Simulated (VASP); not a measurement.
```yaml
crystal:
  lattice:
    - [1.89720, -3.28605, 0.00000]
    - [1.89720, 3.28605, 0.00000]
    - [0.00000, 0.00000, 5.81400]
  atoms:
    - { symbol: Mn, position: [0.00000, 0.00000, 0.50000], spin: 3.6 }
    - { symbol: Mn, position: [0.00000, 0.00000, 0.00000], spin: 3.6 }
    - { symbol: As, position: [0.33333, 0.66667, 0.25000] }
    - { symbol: As, position: [0.66667, 0.33333, 0.75000] }
```

Computed with PBE GGA, VASP's PBE PAW potentials (set 64) (plane waves; VASP). Numerical set-up: 400 eV cut-off, 8×8×5 Γ-centred mesh, first-order Methfessel-Paxton smearing of 0.10 eV, potentials Mn_pv As.

The moments were started parallel, and other spin orders were not tried in this run.

Give the stress tensor in GPa (positive for a compressed cell).

```
-5.98   0.00   0.00
 0.00  -5.98   0.00
 0.00   0.00  -8.05
```
The pressure is its mean diagonal, -6.67 GPa.

The compound is MnAs in the NiAs type structure. The cell was not relaxed at this level.
